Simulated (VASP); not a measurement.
# CoPd3 in VASP: single point with PBE

Aim: the single point of CoPd3 with PBE.

Program: VASP 6.6.1. These are calculated values, not measurements. Logs are shortened: lines on timing, memory, paths and dates and some standing lists are left out, and cuts for length are marked.

**1. The cell of the first run**

The cell holds a slab with vacuum, 4 atoms: a = 2.753 Å, b = 2.753 Å, c = 20.586 Å, α = 90.00°, β = 90.00°, γ = 120.00°.

**2. Single point, PBE, collinear spin, ferromagnetic start**

INCAR reads:

```
PREC = Accurate
ENCUT = 520
EDIFF = 1E-6
ISMEAR = -1
SIGMA = 0.15
LREAL = F
LASPH = T
NELM = 150
ALGO = Normal
ISIF = 2
LWAVE = F
LCHARG = F
ISPIN = 2
MAGMOM = 0 0 0 2.1
LORBIT = 11
LMAXMIX = 4
GGA = PE
NBANDS = 32
```

KPOINTS reads:

```
Automatic mesh
0
Gamma
  16 16 1
```

POSCAR reads:

```
CoPd3
1.0
    2.7527669100     -0.0000002900      0.0000000000
   -1.3763832100      2.3839662200      0.0000000000
    0.0000000000      0.0000000000     20.5861780000
Pd Co
3 1
Direct
    0.0000000000      0.0000000000      0.3363217200
    0.6666666700      0.3333333300      0.4485250600
    0.3333333300      0.6666666700      0.5620836000
    0.6666666700      0.3333333300      0.6606806300
```

Potentials or basis: VASP PAW PBE potentials, release 64 (Pd, Co).

The run is started by

```bash
$ cat potpaw_PBE.64/Pd/POTCAR potpaw_PBE.64/Co/POTCAR > POTCAR
$ mpirun -np 1 vasp_std > vasp.out
```

OUTCAR:

```text
PREC = Accurate
   ENCUT = 520
   EDIFF = 1E-6
   ISMEAR = -1
   LREAL = F
   LASPH = T
   NELM = 150
   ISIF = 2
   ISPIN = 2
   LORBIT = 11
   GGA = PE

 ion  position               nearest neighbor table
   1  0.000  0.000  0.336-   2 2.80   2 2.80   2 2.80
   2  0.667  0.333  0.449-   1 2.80   1 2.80   1 2.80   3 2.83   3 2.83   3 2.83
   3  0.333  0.667  0.562-   4 2.58   4 2.58   4 2.58   2 2.83   2 2.83   2 2.83
   4  0.667  0.333  0.661-   3 2.58   3 2.58   3 2.58

  LATTYP: Found a hexagonal cell.
 ALAT       =     2.7527669100
 C/A-ratio  =     7.4783585654

  Lattice vectors:

 A1 = (   2.7527669100,  -0.0000002900,   0.0000000000)
 A2 = (  -1.3763832100,   2.3839662200,   0.0000000000)
 A3 = (   0.0000000000,   0.0000000000,  20.5861780000)

Analysis of symmetry for initial positions (statically):
=====================================================================
 Subroutine PRICEL returns:
 Original cell was already a primitive cell.

 Routine SETGRP: Setting up the symmetry group for a
 hexagonal supercell.

 Subroutine GETGRP returns: Found  6 space group operations
 (whereof  6 operations were pure point group operations)
 out of a pool of 24 trial point group operations.

The static configuration has the point symmetry C_3v.

Analysis of symmetry for dynamics (positions and initial velocities):
=====================================================================
 Subroutine PRICEL returns:
 Original cell was already a primitive cell.

 Routine SETGRP: Setting up the symmetry group for a
 hexagonal supercell.

 Subroutine GETGRP returns: Found  6 space group operations
 (whereof  6 operations were pure point group operations)
 out of a pool of 24 trial point group operations.

The dynamic configuration has the point symmetry C_3v.

Analysis of structural, dynamic, and magnetic symmetry:
=====================================================================
 Subroutine PRICEL returns:
 Original cell was already a primitive cell.

 Routine SETGRP: Setting up the symmetry group for a
 hexagonal supercell.

 Subroutine GETGRP returns: Found  6 space group operations
 (whereof  6 operations were pure point group operations)
 out of a pool of 24 trial point group operations.

The overall configuration has the point symmetry C_3v.

 Subroutine INISYM returns: Found  6 space group operations
 (whereof  6 operations are pure point group operations),
 and found     1 'primitive' translations

----------------------------------------------------------------------------------------

                                     Primitive cell

  volume of cell :     135.0969

  direct lattice vectors                    reciprocal lattice vectors
     2.752766910 -0.000000290  0.000000000     0.363270881  0.209734491  0.000000000
    -1.376383210  2.383966220  0.000000000     0.000000044  0.419469056  0.000000000
     0.000000000  0.000000000 20.586178000     0.000000000  0.000000000  0.048576283

  length of vectors
     2.752766910  2.752766913 20.586178000     0.419469057  0.419469056  0.048576283

  position of ions in fractional coordinates (direct lattice)
     0.000000000  0.000000000  0.336321720
     0.666666670  0.333333330  0.448525060
     0.333333330  0.666666670  0.562083600
     0.666666670  0.333333330  0.660680630

  ion indices of the primitive-cell ions
   primitive index   ion index
                 1           1
                 2           2
                 3           3
                 4           4

----------------------------------------------------------------------------------------

 KPOINTS: Automatic mesh

Automatic generation of k-mesh.
 Grid dimensions read from file:
 generate k-points for:   16   16    1

 Generating k-lattice:

  Cartesian coordinates                     Fractional coordinates (reciprocal lattice)
     0.022704430  0.013108406  0.000000000     0.062500000 -0.000000000  0.000000000
     0.000000003  0.026216816  0.000000000    -0.000000000  0.062500000  0.000000000
     0.000000000  0.000000000  0.048576283     0.000000000  0.000000000  1.000000000

  Length of vectors
     0.026216816  0.026216816  0.048576283

  Shift w.r.t. Gamma in fractional coordinates (k-lattice)
     0.000000000  0.000000000  0.000000000

 Subroutine IBZKPT returns following result:
 ===========================================

 Found     30 irreducible k-points:

 Following reciprocal coordinates:
            Coordinates               Weight
  0.000000  0.000000  0.000000      1.000000
  0.062500 -0.000000  0.000000      6.000000
  0.125000 -0.000000  0.000000      6.000000
  0.187500 -0.000000  0.000000      6.000000
  0.250000 -0.000000  0.000000      6.000000
  0.312500  0.000000  0.000000      6.000000
[... 16 lines left out ...]
  0.187500  0.187500  0.000000      6.000000
  0.250000  0.187500  0.000000     12.000000
 [... further k-points ...]
   k-points           NKPTS =     30   k-points in BZ     NKDIM =     30   number of bands    NBANDS=     32
   number of dos      NEDOS =    301   number of ions     NIONS =      4
   total plane-waves  NPLWV =  64000
   dimension x,y,z NGX =    20 NGY =   20 NGZ =  160
   dimension x,y,z NGXF=    40 NGYF=   40 NGZF=  320
   ions per type =               3   1
   NGX,Y,Z   is equivalent  to a cutoff of  12.08, 12.08, 12.92 a.u.
   NGXF,Y,Z  is equivalent  to a cutoff of  24.16, 24.16, 25.84 a.u.
 SYSTEM =  unknown system
   PREC   = accura    normal or accurate (medium, high low for compatibility)
   ISTART =      0    job   : 0-new  1-cont  2-samecut
   ICHARG =      2    charge: 1-file 2-atom 10-const
   ISPIN  =      2    spin polarized calculation?
   LNONCOLLINEAR =      F non collinear calculations
   LSORBIT =      F    spin-orbit coupling
   LASPH  =      T    aspherical Exc in radial PAW
   ENCUT  =  520.0 eV  38.22 Ry    6.18 a.u.   5.12  5.12 38.28*2*pi/ulx,y,z
   NELM   =    150;   NELMIN=  2; NELMDL= -5     # of ELM steps
   EDIFF  = 0.1E-05   stopping-criterion for ELM
   LREAL  =      F    real-space projection
   EDIFFG = 0.1E-04   stopping-criterion for IOM
   NSW    =      0    number of steps for IOM
   IBRION =     -1    ionic relax: 0-MD 1-quasi-New 2-CG
   NFREE  =      0    steps in history (QN), initial steepest desc. (CG)
   ISIF   =      2    stress and relaxation
   ISYM   =      2    0-nonsym 1-usesym 2-fastsym
   POTIM  = 0.5000    time-step for ionic-motion
   TEBEG  =    0.0;   TEEND  =   0.0 temperature during run
   PSTRESS=    0.0 pullay stress
   NELECT =      39.0000    total number of electrons
   NUPDOWN=      -1.0000    fix difference up-down
   EMIN   =  10.00;   EMAX   =-10.00  energy-range for DOS
   EFERMI =   0.00;   METHOD = LEGACY
   ISMEAR =    -1;   SIGMA  =   0.15  broadening in eV -4-tet -1-fermi 0-gaus
   EFERMI_NEDOS =   21; number of points for ismear=-14 and -15
   IALGO  =     38    algorithm
   IMIX   =      4    mixing-type and parameters
     AMIX     =   0.40;   BMIX     =  1.00
     AMIX_MAG =   1.60;   BMIX_MAG =  1.00
  volume/ion in A,a.u.               =      33.77       227.92
  Fermi-wavevector in a.u.,A,eV,Ry     =   1.081969  2.044624 15.927740  1.170656
  Thomas-Fermi vector in A             =   2.217998
   LORBIT       =     11    0 simple, 1 ext, 2 COOP (PROOUT), +10 PAW based schemes
   GGA     = PE    functional components
   LHFCALC =     F    Hartree Fock is set to
   AEXX    =    0.0000 exact exchange contribution
   IVDW    =     0    specifies the selected vdW correction
   LEPSILON=     F    determine dielectric tensor
   LRPA    =     F    only Hartree local field effects (RPA)
 spin polarized calculation
  energy-cutoff  :      520.00
  volume of cell :      135.10
 maximum number of plane-waves:      3665
   NGX = 11   NGY = 11   NGZ = 77

 number of electron      38.9999998 magnetization       2.4267304

 Free energy of the ion-electron system (eV)
  ---------------------------------------------------
  ext. energy  EPLUGINS =         0.00000000
  ---------------------------------------------------
  free energy    TOTEN  =       -21.28544670 eV

  energy without entropy =      -20.81849376  energy(sigma->0) =      -21.05197023

 E-fermi :   1.2036     XC(G=0):  -6.3938

 val. band max:        1.1989160547   @ k =   0.4375  -0.0000   0.0000
 cond. band min:       1.2139972438   @ k =   0.0000   0.0000   0.0000
 fundamental gap:      0.0150811891
 Fermi energy:         1.2035583064

 spin component 1

 k-point     1 :       0.0000    0.0000    0.0000
  band No.  band energies     occupation
      1      -5.7659      1.00000
      2      -4.5946      1.00000
      3      -4.0129      1.00000
      4      -3.6946      1.00000
      5      -1.9226      1.00000
      6      -1.9226      1.00000
[... 23 lines left out ...]
     30      11.0432      0.00000
     31      11.3589      0.00000

 k-point     2 :       0.0625   -0.0000    0.0000
  band No.  band energies     occupation
      1      -5.6457      1.00000
      2      -4.4802      1.00000
      3      -3.9287      1.00000
      4      -3.5851      1.00000
      5      -1.9955      1.00000
      6      -1.8512      1.00000
[... 23 lines left out ...]
     30      11.1289      0.00000
     31      11.4522      0.00000

 k-point     3 :       0.1250   -0.0000    0.0000
  band No.  band energies     occupation
      1      -5.3005      1.00000
      2      -4.1642      1.00000
      3      -3.6999      1.00000
      4      -3.2870      1.00000
      5      -2.1706      1.00000
      6      -2.0244      1.00000
[... 703 lines left out ...]
     30      11.9212      0.00000
     31      12.0569      0.00000

 k-point    24 :       0.2500    0.1875    0.0000
  band No.  band energies     occupation
      1      -3.4394      1.00000
      2      -3.2646      1.00000
      3      -3.0468      1.00000
      4      -2.7582      1.00000
      5      -2.5330      1.00000
      6      -2.2845      1.00000
[... 23 lines left out ...]
     30      11.5370      0.00000
     31      11.8185      0.00000

 [... further k-points ...]

 spin component 2

 k-point     1 :       0.0000    0.0000    0.0000
  band No.  band energies     occupation
      1      -5.7398      1.00000
      2      -4.5671      1.00000
      3      -3.7942      1.00000
      4      -3.6224      1.00000
      5      -1.6989      1.00000
      6      -1.6428      1.00000
[... 23 lines left out ...]
     30      11.1013      0.00000
     31      11.4130      0.00000

 k-point     2 :       0.0625   -0.0000    0.0000
  band No.  band energies     occupation
      1      -5.6188      1.00000
      2      -4.4522      1.00000
      3      -3.7051      1.00000
      4      -3.5164      1.00000
      5      -1.7404      1.00000
      6      -1.6904      1.00000
[... 23 lines left out ...]
     30      11.1865      0.00000
     31      11.5054      0.00000

 k-point     3 :       0.1250   -0.0000    0.0000
  band No.  band energies     occupation
      1      -5.2700      1.00000
      2      -4.1333      1.00000
      3      -3.4674      1.00000
      4      -3.2229      1.00000
      5      -1.8907      1.00000
      6      -1.8258      1.00000
[... 703 lines left out ...]
     30      12.2208      0.00000
     31      12.3947      0.00000

 k-point    24 :       0.2500    0.1875    0.0000
  band No.  band energies     occupation
      1      -3.2000      1.00000
      2      -3.0800      1.00000
      3      -2.8555      1.00000
      4      -2.6526      1.00000
      5      -2.3514      1.00000
      6      -2.0804      1.00000
[... 23 lines left out ...]
     30      11.6127      0.00000
     31      11.8910      0.00000

 [... further k-points ...]

 [bands above 31 left out]

------------------------ aborting loop because EDIFF is reached ----------------------------------------

  FORCE on cell =-STRESS in cart. coord.  units (eV):
  Direction    XX          YY          ZZ          XY          YZ          ZX
  --------------------------------------------------------------------------------------
  -------------------------------------------------------------------------------------
  Total       -1.9922923     -1.9922923     -0.1046052      0.0000000      0.0000000     -0.0000000
  in kB      -23.6275350    -23.6275350     -1.2405620      0.0000001      0.0000000     -0.0000000
  external PRESSURE =     -16.1652107 kB  Pullay stress =       0.0000000 kB

 VOLUME and BASIS-vectors are now :
 -----------------------------------------------------------------------------
  energy-cutoff  :      520.00
  volume of cell :      135.10
      direct lattice vectors                 reciprocal lattice vectors
     2.752766910 -0.000000290  0.000000000     0.363270881  0.209734491  0.000000000
    -1.376383210  2.383966220  0.000000000     0.000000044  0.419469056  0.000000000
     0.000000000  0.000000000 20.586178000     0.000000000  0.000000000  0.048576283

 POSITION                                       TOTAL-FORCE (eV/Angst)
 -----------------------------------------------------------------------------------
      0.00000      0.00000      6.92358        -0.000000     -0.000000      0.010925
      1.37638      0.79466      9.23342         0.000000     -0.000000     -0.001910
      0.00000      1.58931     11.57115        -0.000000      0.000000      0.007345
      1.37638      0.79466     13.60089        -0.000000      0.000000     -0.016360
 -----------------------------------------------------------------------------------
    total drift:                                0.000000      0.000000      0.000151

  FREE ENERGIE OF THE ION-ELECTRON SYSTEM (eV)
  ---------------------------------------------------
  free  energy   TOTEN  =       -21.2854467020 eV

  energy  without entropy=      -20.8184937576  energy(sigma->0) =      -21.05197023

 total charge

# of ion       s       p       d       tot
------------------------------------------
    1        0.461   0.337   8.486   9.284
    2        0.469   0.441   8.469   9.379
    3        0.504   0.499   8.475   9.478
    4        0.408   0.288   7.154   7.851
--------------------------------------------------
tot          1.842   1.565  32.585  35.992

 magnetization (x)

# of ion       s       p       d       tot
------------------------------------------
    1       -0.000  -0.001   0.044   0.042
    2       -0.003  -0.004   0.109   0.102
    3       -0.010  -0.020   0.331   0.301
    4       -0.000  -0.021   2.045   2.023
--------------------------------------------------
tot         -0.013  -0.046   2.528   2.469
```

It took 8.1 min on 1 thread of Intel Xeon Platinum 8175M at 2.50GHz (Skylake/Cascade Lake), shared host; peak memory 0.41 GiB.

Results:

| Property | Result |
| --- | --- |
| Free energy | -21.2854 eV |
| Largest force | 0.016 eV/Å |
| Net moment | 2.43 μB per cell |
| Site moments | Pd +0.04, +0.10, +0.30; Co +2.02 μB |
| Valence electrons inside the program's atomic spheres | Pd 9.28, 9.38, 9.48; Co 7.85 |

Forces on the atoms (eV/Å):
```
Pd   0.000  0.000  0.011
Pd   0.000  0.000 -0.002
Pd   0.000  0.000  0.007
Co   0.000  0.000 -0.016
```

Caveat: there is no dipole correction, which matters where the two faces differ.
